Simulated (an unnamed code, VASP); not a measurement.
# Ru (ladder Ru chain) in two plane-wave programs

Wanted: the spread between two codes on one cell, functional and k mesh. The cell is taken from a series of runs on this material, whose earlier steps may have relaxed, scaled, displaced or heated it; both programs get it as it stands. Other levels of theory on this material are compared in a session of their own.

Calculated with the unnamed code; plane waves, with VASP 6.6.1 beside it; PBE, spin-orbit coupling.

### Step 1. The starting structure

The cell holds 2 atoms: 2 Ru. Its edges and angles: a = 9.000 Å, b = 7.500 Å, c = 2.465 Å, α = 90.0°, β = 90.0°, γ = 90.0°. Vacuum lies along a and b. The structure's axis is c.

### Step 2. The unnamed code: single point, PBE, spin-orbit coupling

The unnamed code runs on its fully relativistic PAW (standard-fr) files.

A single point takes one fixed geometry, so differences don't come from the geometry; what else differs is listed under the comparison.

input.yaml

```yaml
crystal:
  lattice:
    - [9.0, 0.0, 0.0]
    - [0.0, 7.5, 0.0]
    - [0.0, 0.0, 2.4651655335]
  atoms:
    - { symbol: Ru, position: [0.381318772, 0.5, 0.0], spin: 1.18, spin_axis: [0.0, 0.0, 1.0] }
    - { symbol: Ru, position: [0.618681228, 0.5, 0.5], spin: 1.18, spin_axis: [0.0, 0.0, 1.0] }
kpoints:
  mp_grid: { grid: [1, 1, 33] }
  band_path: { path: ["Γ", Z], npoints: 60 }
scf:
  occupations: { method: fermi_dirac, width: 0.05 }
hamiltonian:
  xc: pbe
  pseudopotentials: { kind: paw_fr }
output:
  transmission:
    e_range: [-0.42, 0.42]
    de: 0.035
    kmesh: [1, 1]
    reduced_basis: false
    leads: [[0, 0]]
magnetization:
  noncollinear: true
  spin_orbit: true
```

Run with:

```
dft run input.yaml --threads 4 --pin off --max-ram 8192MiB --backend cpu --events-out ev --progress --plain --runs-dir out
```

Numbers of over 12 decimals in the logs are rounded to 6 here.

Log:

```text
Engine: dft, x86_64-unknown-linux-gnu
Pseudopotentials: kind: paw_fr
Pseudopotential: Ru, paw_fr, valence charge 16, recommended cutoff 420 eV (normal), Ru.paw#standard-fr
Functional definition: PBE
  parameter kappa = 0.804
  parameter beta = 0.066725
  exchange = pbe_x(kappa = kappa, mu = beta*pi^2/3)
  correlation = pbe_c(beta = beta)
Crystal: 2 atoms, lattice volume = 166.399 Å³
Basis set: ecut = 420 eV, 3235 PW (Γ)
Bands: 40, of which v1, the nominal top of the filled ones, is band 32 counted from 1 (31 counted from 0)
Symmetry: 4 space group operations + 4 with time reversal
Magnetic group: BNS 51.295 (UNI 393), of the structure as read, at distance tolerance 5.5e-5 Å
k-points: 17 of 33
Projection manifold: j_resolved (fully-relativistic pseudo-atomic orbitals)
Non-local potential: Ru, projectors of the file, l = 0: 3, l = 1: 4, l = 2: 4, l = 3: 2
PAW form: soft (Blöchl's): semilocal exchange-correlation on the pseudo side does not see the compensation charge
PAW one-centre angular grid: Ru, 590 points (default); XC on 64 Gauss nodes
Initial density: superposition of atomic densities (neutral atoms: chi_scale 0, normalization atom)
Starting moments: Σ|m| = 2.36 μB on 2 of 2 sites
Initial wavefunctions: pseudopotential atomic-orbital guess
Functional: x = pbe(κ = 0.804, μ = 0.219515), c = pbe(β = 0.066725)
SCF iter   1: F=—  HF=-11754.843613 eV  |F-HF|=—  |Δ(HF+E_count)|=         —  Δρ=3.21e-2  dr2=3.39e0  dr2_m=2.96e-1  ethr=3.10e-3  |M|=1.91e0 ∫|m|=1.91e0 μB  |m|>n=0.0e0 m-floor=0.0e0 τ_xc=0.0e0 mc-row=0.0e0  β_m=0.30  ⟨swp⟩=9.8  Hψ=3766  notcnv=0
preconditioner: auto → none  [metal: Δε(μ)=0.006 eV  Ē_g=3.769 eV  σ=0.050 eV  W_gap=0.03  n_scr=20 (ndim 8)  ℏωp=11.5 eV  f_vac=0.618  D(μ)=5.61/eV (n_scr^D=30)  sad-step TF]
SCF iter   2: F=—  HF=-11754.464478 eV  |F-HF|=—  |Δ(HF+E_count)|=   3.79e-1  Δρ=2.13e-2  dr2=1.84e0  dr2_m=1.46e-1  ethr=3.10e-3  |M|=1.99e0 ∫|m|=2.00e0 μB  |m|>n=0.0e0 m-floor=0.0e0 τ_xc=2.6e-3 mc-row=0.0e0  β_m=0.30  ⟨swp⟩=2.6  Hψ=1172  notcnv=0
SCF iter   3: F=—  HF=-11754.078505 eV  |F-HF|=—  |Δ(HF+E_count)|=   3.86e-1  Δρ=1.41e-2  dr2=1.83e-1  dr2_m=7.66e-2  ethr=3.10e-3  |M|=2.08e0 ∫|m|=2.08e0 μB  |m|>n=0.0e0 m-floor=0.0e0 τ_xc=7.0e-3 mc-row=0.0e0  β_m=0.30  ⟨swp⟩=3.0  Hψ=1184  notcnv=0
SCF iter   4: F=—  HF=-11754.074811 eV  |F-HF|=—  |Δ(HF+E_count)|=   3.69e-3  Δρ=9.97e-3  dr2=3.24e-2  dr2_m=3.85e-2  ethr=5.71e-4  |M|=2.12e0 ∫|m|=2.13e0 μB  |m|>n=0.0e0 m-floor=0.0e0 τ_xc=7.3e-3 mc-row=0.0e0  β_m=1.00  ⟨swp⟩=2.2  Hψ=1161  notcnv=0
SCF iter   5: F=—  HF=-11754.105675 eV  |F-HF|=—  |Δ(HF+E_count)|=   3.09e-2  Δρ=3.79e-3  dr2=1.08e-2  dr2_m=5.80e-3  ethr=1.01e-4  |M|=2.31e0 ∫|m|=2.32e0 μB  |m|>n=0.0e0 m-floor=0.0e0 τ_xc=9.4e-3 mc-row=0.0e0  β_m=1.00  ⟨swp⟩=2.7  Hψ=1302  notcnv=0
SCF iter   6: F=—  HF=-11754.113136 eV  |F-HF|=—  |Δ(HF+E_count)|=   7.46e-3  Δρ=3.96e-3  dr2=5.09e-3  dr2_m=6.23e-3  ethr=3.38e-5  |M|=2.49e0 ∫|m|=2.51e0 μB  |m|>n=0.0e0 m-floor=0.0e0 τ_xc=1.1e-2 mc-row=0.0e0  β_m=1.00  ⟨swp⟩=2.0  Hψ=1051  notcnv=0
SCF iter   7: F=—  HF=-11754.118591 eV  |F-HF|=—  |Δ(HF+E_count)|=   5.45e-3  Δρ=3.36e-3  dr2=2.30e-3  dr2_m=4.54e-3  ethr=1.59e-5  |M|=2.64e0 ∫|m|=2.66e0 μB  |m|>n=0.0e0 m-floor=0.0e0 τ_xc=1.3e-2 mc-row=0.0e0  β_m=1.00  ⟨swp⟩=2.2  Hψ=1003  notcnv=0
SCF iter   8: F=—  HF=-11754.122891 eV  |F-HF|=—  |Δ(HF+E_count)|=   4.30e-3  Δρ=2.58e-3  dr2=5.06e-4  dr2_m=2.77e-3  ethr=7.18e-6  |M|=2.75e0 ∫|m|=2.77e0 μB  |m|>n=0.0e0 m-floor=0.0e0 τ_xc=1.6e-2 mc-row=0.0e0  β_m=1.00  ⟨swp⟩=2.8  Hψ=1341  notcnv=0
SCF iter   9: F=—  HF=-11754.126236 eV  |F-HF|=—  |Δ(HF+E_count)|=   3.35e-3  Δρ=1.91e-3  dr2=5.05e-5  dr2_m=1.60e-3  ethr=1.58e-6  |M|=2.83e0 ∫|m|=2.85e0 μB  |m|>n=0.0e0 m-floor=0.0e0 τ_xc=1.7e-2 mc-row=0.0e0  β_m=1.00  ⟨swp⟩=2.1  Hψ=1245  notcnv=0
SCF iter  10: F=—  HF=-11754.128754 eV  |F-HF|=—  |Δ(HF+E_count)|=   2.52e-3  Δρ=1.44e-3  dr2=2.08e-4  dr2_m=9.54e-4  ethr=1.58e-7  |M|=2.89e0 ∫|m|=2.92e0 μB  |m|>n=0.0e0 m-floor=0.0e0 τ_xc=1.8e-2 mc-row=0.0e0  β_m=0.30  ⟨swp⟩=3.0  Hψ=1392  notcnv=0
Mixer restart at iter 10: flushing history
spin-set hold released at iteration 10 (site moments contracting): the magnetisation degrees of freedom join the quasi-Newton model from the next iteration; the mixer history was flushed
SCF iter  11: F=—  HF=-11754.130666 eV  |F-HF|=—  |Δ(HF+E_count)|=   1.91e-3  Δρ=1.48e-3  dr2=1.17e-4  dr2_m=9.62e-4  ethr=1.58e-7  |M|=2.91e0 ∫|m|=2.94e0 μB  |m|>n=0.0e0 m-floor=0.0e0 τ_xc=1.9e-2 mc-row=0.0e0  β_m=0.51  ⟨swp⟩=2.0  Hψ=1232  notcnv=0
SCF iter  12: F=—  HF=-11754.133717 eV  |F-HF|=—  |Δ(HF+E_count)|=   3.05e-3  Δρ=1.12e-3  dr2=2.34e-4  dr2_m=5.08e-4  ethr=1.58e-7  |M|=2.98e0 ∫|m|=3.01e0 μB  |m|>n=0.0e0 m-floor=0.0e0 τ_xc=2.3e-2 mc-row=0.0e0  β_m=0.79  ⟨swp⟩=3.0  Hψ=1496  notcnv=0
SCF iter  13: F=—  HF=-11754.134550 eV  |F-HF|=—  |Δ(HF+E_count)|=   8.33e-4  Δρ=5.72e-4  dr2=1.84e-3  dr2_m=1.15e-4  ethr=1.58e-7  |M|=3.02e0 ∫|m|=3.05e0 μB  |m|>n=0.0e0 m-floor=0.0e0 τ_xc=2.6e-2 mc-row=0.0e0  β_m=0.53  ⟨swp⟩=3.0  Hψ=1545  notcnv=0  recentre
SCF iter  14: F=—  HF=-11754.134310 eV  |F-HF|=—  |Δ(HF+E_count)|=   2.41e-4  Δρ=1.88e-4  dr2=7.42e-5  dr2_m=1.44e-5  ethr=1.58e-7  |M|=3.03e0 ∫|m|=3.07e0 μB  |m|>n=0.0e0 m-floor=0.0e0 τ_xc=2.7e-2 mc-row=0.0e0  β_m=0.51  ⟨swp⟩=3.0  Hψ=1541  notcnv=0
SCF iter  15: F=—  HF=-11754.134318 eV  |F-HF|=—  |Δ(HF+E_count)|=   7.79e-6  Δρ=8.86e-5  dr2=1.59e-6  dr2_m=3.09e-6  ethr=1.58e-7  |M|=3.05e0 ∫|m|=3.08e0 μB  |m|>n=0.0e0 m-floor=0.0e0 τ_xc=2.7e-2 mc-row=0.0e0  β_m=0.56  ⟨swp⟩=2.6  Hψ=1323  notcnv=0
SCF iter  16: F=—  HF=-11754.134320 eV  |F-HF|=—  |Δ(HF+E_count)|=   2.40e-6  Δρ=4.88e-5  dr2=4.90e-8  dr2_m=9.49e-7  ethr=3.13e-10  |M|=3.05e0 ∫|m|=3.08e0 μB  |m|>n=0.0e0 m-floor=0.0e0 τ_xc=2.7e-2 mc-row=0.0e0  β_m=0.78  ⟨swp⟩=3.4  Hψ=2760  notcnv=0
SCF iter  17: F=—  HF=-11754.134321 eV  |F-HF|=—  |Δ(HF+E_count)|=   1.41e-6  Δρ=5.28e-6  dr2=2.64e-8  dr2_m=1.35e-8  ethr=1.53e-10  |M|=3.05e0 ∫|m|=3.08e0 μB  |m|>n=0.0e0 m-floor=0.0e0 τ_xc=2.8e-2 mc-row=0.0e0  β_m=0.73  ⟨swp⟩=5.0  Hψ=2312  notcnv=0
SCF iter  18: F=-11754.134321 eV  HF=-11754.134321 eV  |F-HF|=3.36e-9  |Δ(HF+E_count)|=   1.12e-8  Δρ=2.38e-6  dr2=1.05e-9  dr2_m=3.31e-9  ethr=8.23e-11  |M|=3.05e0 ∫|m|=3.08e0 μB  |m|>n=0.0e0 m-floor=0.0e0 τ_xc=2.8e-2 mc-row=0.0e0  ⟨swp⟩=3.0  Hψ=1487  notcnv=0
SCF 1 converged in 18 iterations: F = -11754.134321 eV  dr2 = 1.05e-9
  greatest PAW one-centre occupation: 0.999 electrons in one spin orbital (limit 2), on the Ru atom at site 1 (counted from 0), in its partial waves of l = 0
NSCF: frozen V_eff on 61 k-points
transmission: 4 of 4 steps passed
SCF converged after 18 iterations
Magnetization: |M| = 3.0494 μB,  M = (-0.0000, +0.0000, +3.0494) μB
Absolute magnetization: 3.0832 μB (∫|m|, with the PAW one-centre terms)
  site 0: m = (+0.0000, -0.0000, +1.1383) μB, |m| = 1.1383 μB  (R = 1.02 Å)
  site 1: m = (-0.0000, +0.0000, +1.1383) μB, |m| = 1.1383 μB  (R = 1.02 Å)
Free energy (F): -11754.134321 eV
Harris-Foulkes:  -11754.134321 eV  (|F-HF|=3.36e-9)
Internal energy: -11754.099918 eV  (E = F + TS)
E sigma→0 (E₀):  -11754.117120 eV
Entropy (-TS):   -0.034403 eV (-17.201 meV/atom)
Fermi energy:    0.183457 eV
--- Per-component energies (eV) ---
  E_band       = -829.073732
  E_kinetic    = 1028.687111
  E_local      = -10211.105908  (includes V_loc(G=0)·N_el)
  E_nonlocal   = 694.872456
  E_hartree    = 4289.021061
  E_xc         = -374.996253
  E_vxc        = -469.795799  (∫ρ·V_xc dr)
  E_paw        = -6928.135133  (= ΣΔE_a)
  E_vpaw       = -449.773409  (= ΣTr[D̂ρ^β])
  E_aug_tail   = -0.000338  (compensation charges beyond the density's cutoff)
  E_ewald      = -252.442915
  E_smearing   = -0.034403  (= −TS)
  E_closure    = -0.000000  (closes the sum)
  Σ components = -11754.134321   (vs F -11754.134321, Δ=0.00e0)
--- Band table (eV; the first three rows and the last of 17) ---
  k-point 0: bands = [... 28 lower, -0.8131, -0.1401, -0.0516, 0.1538, 0.3959, 0.6058, 0.7513, 1.1127, ... 4 higher]
  k-point 1: bands = [... 28 lower, -0.8260, -0.2607, 0.0498, 0.1736, 0.3727, 0.5785, 0.8477, 0.9530, ... 4 higher]
  k-point 2: bands = [... 28 lower, -0.8683, -0.5157, 0.1964, 0.2593, 0.3095, 0.5082, 0.6456, 1.0583, ... 4 higher]
  k-point 16: bands = [... 28 lower, 0.3904, 0.4960, 0.6208, 0.6224, 0.7893, 0.8392, 1.4904, 1.4913, ... 4 higher]
--- Transmission ---
  basis      : 595 plane waves across, 4 finite elements along
  points     : 1, standing for a mesh of 1 x 1
  filling    : by the input's occupations and mesh, since the crystals that have channels conduct as metals do. If one of these is a semiconductor, that mesh has misplaced its level
  energies   : 25 from -0.420000 to 0.420000 eV about the Fermi level, 0.035000 eV apart; the leads are filled to 0.000000 eV, and channels, transmission and decay are at 0.000000 eV
  crystal 0  : Ru2, at the sites [0, 0], period 2.4652 Å: whole cells are its period
    offset         : up to 0.0000 Å between an atom of the period and one for which it stands
    filled         : 3.7 meV over the level at which it is neutral
    channels       : 1.400000e1 of both spins
    conductance    : 7.4706e14 S/m² at 300 K; may be off by some 0.0 % by where its bands' edges are placed, 0.3 % from the distance to neutral
```

Elapsed: 19 min, on 4 threads of Intel Xeon 6975P-C (Granite Rapids), shared host.

### Step 3. VASP: single point, PBE, spin-orbit coupling

The same cell, functional, mesh and smearing now go to VASP, with its own data sets.

Lines of VASP's logs that name or quote its potential files are left out.

INCAR

```
SYSTEM = Ru
PREC = Accurate
ENCUT = 400
EDIFF = 1E-06
NELM = 200
ISMEAR = -1
SIGMA = 0.05
LREAL = .FALSE.
ALGO = Normal
GGA = PE
LNONCOLLINEAR = .TRUE.
MAGMOM = -0 -0 1.12 0 0 1.12
NBANDS = 40
GGA_COMPAT = .FALSE.
LASPH = .TRUE.
LSORBIT = .TRUE.
LORBMOM = .TRUE.
ISYM = -1
LMAXMIX = 4
LORBIT = 11
LWAVE = .FALSE.
LCHARG = .FALSE.
ISIF = 2
KPAR = 2
```

POSCAR

```
Ru
1.0
    9.0000000000      0.0000000000      0.0000000000
    0.0000000000      7.5000000000      0.0000000000
    0.0000000000      0.0000000000      2.4651655335
Ru
2
Direct
    0.3813187720      0.5000000000      0.0000000000
    0.6186812280      0.5000000000      0.5000000000
```

KPOINTS

```
Automatic mesh
0
Gamma
1 1 33
0 0 0
```

The projector-augmented-wave data sets are Ru_pv (PBE family, release 64).

Run with:

```
mpirun -np 2 vasp_ncl
```

Log:

```text
[banner, memory and clock lines left out]
running    2 mpi-ranks, on    1 nodes
 distrk:  each k-point on    1 cores,    2 groups
 distr:  one band on    1 cores,    1 groups

 POSCAR found type information on POSCAR Ru
 POSCAR found :  1 types and       2 ions
 LDA part: xc-table for (Slater+PW92), standard interpolation
 POSCAR, INCAR and KPOINTS ok, starting setup
 FFT: planning ... GRIDC
 FFT: planning ... GRID_SOFT
 FFT: planning ... GRID
 WAVECAR not read
 entering main loop
       N       E                     dE             d eps       ncg     rms          rms(c)
DAV:   1     0.156977149691E+03    0.15698E+03   -0.14541E+04  3680   0.937E+02
DAV:   2    -0.669508700431E+01   -0.16367E+03   -0.15686E+03  3088   0.276E+02
DAV:   3    -0.129575896837E+02   -0.62625E+01   -0.58626E+01  3152   0.468E+01
DAV:   4    -0.131013557878E+02   -0.14377E+00   -0.14329E+00  3176   0.623E+00
DAV:   5    -0.131062074794E+02   -0.48517E-02   -0.48508E-02  3448   0.954E-01    0.114E+01
DAV:   6    -0.123728978146E+02    0.73331E+00   -0.22205E+00  2672   0.123E+01    0.479E+00
DAV:   7    -0.123380708412E+02    0.34827E-01   -0.42738E-01  2832   0.503E+00    0.215E+00
DAV:   8    -0.123440241624E+02   -0.59533E-02   -0.47129E-02  2968   0.194E+00    0.982E-01
DAV:   9    -0.123438580531E+02    0.16611E-03   -0.24783E-02  2672   0.117E+00    0.521E-01
DAV:  10    -0.123454983639E+02   -0.16403E-02   -0.19720E-02  2720   0.115E+00    0.450E-01
DAV:  11    -0.123473821371E+02   -0.18838E-02   -0.12016E-02  2656   0.120E+00    0.405E-01
DAV:  12    -0.123531081790E+02   -0.57260E-02   -0.11817E-02  2736   0.895E-01    0.305E-01
DAV:  13    -0.123607869120E+02   -0.76787E-02   -0.12144E-02  2672   0.706E-01    0.145E-01
DAV:  14    -0.123648158057E+02   -0.40289E-02   -0.13460E-02  2752   0.684E-01    0.146E-01
[...]
DAV:  33    -0.123650109639E+02    0.23666E-05   -0.22762E-04  2648   0.112E-01    0.724E-03
DAV:  34    -0.123650051706E+02    0.57932E-05   -0.11828E-04  2656   0.793E-02    0.419E-03
DAV:  35    -0.123650040807E+02    0.10899E-05   -0.48902E-05  2656   0.497E-02    0.333E-03
DAV:  36    -0.123650031817E+02    0.89902E-06   -0.37283E-05  2664   0.445E-02    0.260E-03
DAV:  37    -0.123650047339E+02   -0.15522E-05   -0.53223E-05  2648   0.540E-02    0.326E-03
DAV:  38    -0.123650028407E+02    0.18932E-05   -0.41063E-05  2640   0.473E-02    0.226E-03
DAV:  39    -0.123650023698E+02    0.47092E-06   -0.16491E-05  2640   0.308E-02    0.196E-03
DAV:  40    -0.123650020489E+02    0.32090E-06   -0.60051E-06  2408   0.182E-02
   1 F= -.12365002E+02 E0= -.12347598E+02  d E =-.348081E-01  mag=    -0.0001     0.0001     3.0413
```

OUTCAR, selected parts (step 3):

```text
ion  position               nearest neighbor table
   1  0.381  0.500  0.000-   2 2.47   2 2.47
   2  0.619  0.500  0.500-   1 2.47   1 2.47

 Found     33 irreducible k-points:

   k-points           NKPTS =     33   k-points in BZ     NKDIM =     33   number of bands    NBANDS=     40

   dimension x,y,z NGX =    60 NGY =   50 NGZ =   16
   dimension x,y,z NGXF=   120 NGYF=  100 NGZF=   32

   ENCUT  =  400.0 eV  29.40 Ry    5.42 a.u.  14.68 12.23  4.02*2*pi/ulx,y,z

   NELECT =      28.0000    total number of electrons

 k-points in reciprocal lattice and weights: Automatic mesh
   0.00000000  0.00000000  0.00000000       0.030
   0.00000000  0.00000000  0.03030303       0.030
   0.00000000  0.00000000  0.06060606       0.030
   0.00000000  0.00000000  0.09090909       0.030
   0.00000000  0.00000000  0.12121212       0.030
   0.00000000  0.00000000  0.15151515       0.030
   0.00000000  0.00000000  0.18181818       0.030
   0.00000000  0.00000000  0.21212121       0.030
   0.00000000  0.00000000  0.24242424       0.030
[...]
0.00000000  0.00000000 -0.06060606       0.030
   0.00000000  0.00000000 -0.03030303       0.030

 average (electrostatic) potential at core
       1 -81.0413       2 -81.0413

 E-fermi :  -1.5577

 k-point     1 :       0.0000    0.0000    0.0000
  band No.  band energies     occupation
    ...
     24      -2.5807      1.00000
     25      -2.5514      1.00000
     26      -1.8894      0.99869
     27      -1.7902      0.99052
     28      -1.5801      0.60985
     29      -1.3548      0.01697
     30      -1.1549      0.00032
     31      -0.9907      0.00001
     32      -0.6345      0.00000
     33      -0.3646      0.00000
    ...

 k-point     2 :       0.0000    0.0000    0.0303
  band No.  band energies     occupation
    ...
     24      -2.6441      1.00000
     25      -2.5644      1.00000
     26      -2.0092      0.99988
     27      -1.6895      0.93307
     28      -1.5592      0.50727
     29      -1.3781      0.02676
     30      -1.1835      0.00056
     31      -0.8948      0.00000
     32      -0.7935      0.00000
     33      -0.3878      0.00000
    ...

 k-point     3 :       0.0000    0.0000    0.0606
  band No.  band energies     occupation
    ...
     22      -3.0616      1.00000
     23      -2.9140      1.00000
     24      -2.6976      1.00000
     25      -2.6072      1.00000
     26      -2.2635      1.00000
     27      -1.5324      0.37605
     28      -1.4824      0.18139
     29      -1.4393      0.08565
     30      -1.2571      0.00244
     31      -1.1005      0.00011
    ...

  Total       -0.1938685     -0.3943280     -0.1549065     -0.0001900      0.0000221     -0.0000135
  in kB       -1.8666718     -3.7968057     -1.4915244     -0.0018290      0.0002124     -0.0001296
  external PRESSURE =      -2.3850006 kB  Pullay stress =       0.0000000 kB

  energy-cutoff  :      400.00
  volume of cell :      166.40
      direct lattice vectors                 reciprocal lattice vectors
     9.000000000  0.000000000  0.000000000     0.111111111  0.000000000  0.000000000
     0.000000000  7.500000000  0.000000000     0.000000000  0.133333333  0.000000000
     0.000000000  0.000000000  2.465165534     0.000000000  0.000000000  0.405652272

 POSITION                                       TOTAL-FORCE (eV/Angst)
 -----------------------------------------------------------------------------------
      3.43187      3.75000      0.00000        -0.015993      0.000077     -0.000006
      5.56813      3.75000      1.23258         0.015993     -0.000077      0.000006
 -----------------------------------------------------------------------------------
    total drift:                               -0.000386      0.000004      0.000001

  FREE ENERGIE OF THE ION-ELECTRON SYSTEM (eV)
  ---------------------------------------------------
  free  energy   TOTEN  =       -12.3650020489 eV

  energy  without entropy=      -12.3301939179  energy(sigma->0) =      -12.34759798

 orbital moment (x)

 # of ion     p       d       tot
 ----------------------------------------
  1         0.000  -0.000  -0.000
  2         0.000  -0.000  -0.000
 ----------------------------------------
            0.000  -0.000  -0.000

 orbital moment (y)

 # of ion     p       d       tot
 ----------------------------------------
  1        -0.000   0.000   0.000
  2        -0.000   0.000   0.000
 ----------------------------------------
           -0.000   0.000   0.000

 orbital moment (z)

 # of ion     p       d       tot
 ----------------------------------------
  1        -0.001   0.148   0.147
  2        -0.001   0.148   0.147
 ----------------------------------------
           -0.001   0.296   0.294

 Spin-Orbit-Coupling matrix elements
 Ion:    1  E_soc:     -0.2837103
 Ion:    2  E_soc:     -0.2837108

 total charge
# of ion       s       p       d       tot
------------------------------------------
    1        0.387   6.123   6.070  12.580
    2        0.387   6.123   6.070  12.580
--------------------------------------------------
tot          0.774  12.246  12.140  25.160

 magnetization (x)
# of ion       s       p       d       tot
------------------------------------------
    1       -0.000  -0.000  -0.000  -0.000
    2       -0.000  -0.000  -0.000  -0.000
--------------------------------------------------
tot         -0.000  -0.000  -0.000  -0.000

 magnetization (y)
# of ion       s       p       d       tot
------------------------------------------
    1        0.000   0.000   0.000   0.000
    2        0.000   0.000   0.000   0.000
--------------------------------------------------
tot          0.000   0.000   0.000   0.000

 magnetization (z)
# of ion       s       p       d       tot
------------------------------------------
    1        0.045   0.019   1.204   1.269
    2        0.045   0.019   1.204   1.269
--------------------------------------------------
tot          0.091   0.039   2.408   2.538

[... 3 further parts left out ...]
```

### Step 4. Differences

Known differences besides the potentials themselves: VASP starts from the moments at which the unnamed code ended; spin-orbit coupling enters by fully relativistic files in the unnamed code and inside the spheres in VASP; the data sets hold 32 valence electrons in the unnamed code (on its fully relativistic PAW (standard-fr) files) and 28 in VASP; the cutoff is 420 eV in the unnamed code and 400 eV in VASP; site moments are counted in spheres of each program's own size. Total energies have different zeros and are not compared.

Compared:

```
                quantity  unnamed  VASP  difference
moment on Ru1, size (μB)    1.12  1.27       -0.15
moment on Ru2, size (μB)    1.12  1.27       -0.15
```

### Step 5. Summary of results

```yaml
difference_in_moment_on_ru1_size_single_point_pbe_spin_orbit_coupling: -0.15 μB
```

The difference in moment on Ru1, size is -0.15 μB (single point, PBE, spin-orbit coupling). The data sets hold unlike numbers of valence electrons (32 in the unnamed code and 28 in VASP), so part of the differences may come from the potentials. 5 further pairs of this series are not shown here. How closely two codes agree says nothing of how well the functional describes the real material.

[Lines on the potential files, build, host, timing and source positions are cut from VASP's logs without a mark.]

[Logs are printed without paths, hosts, clocks, repeated set-up lines and the standing remarks that a program may print on its own settings, such as how far it seeks lower states.]

[Hosts, paths, dates, database ids (printed as entryN), source tags and the programs' standing remarks are cut or masked in the printed files.]

[VASP runs that did not converge can be left out without a line of their own.]
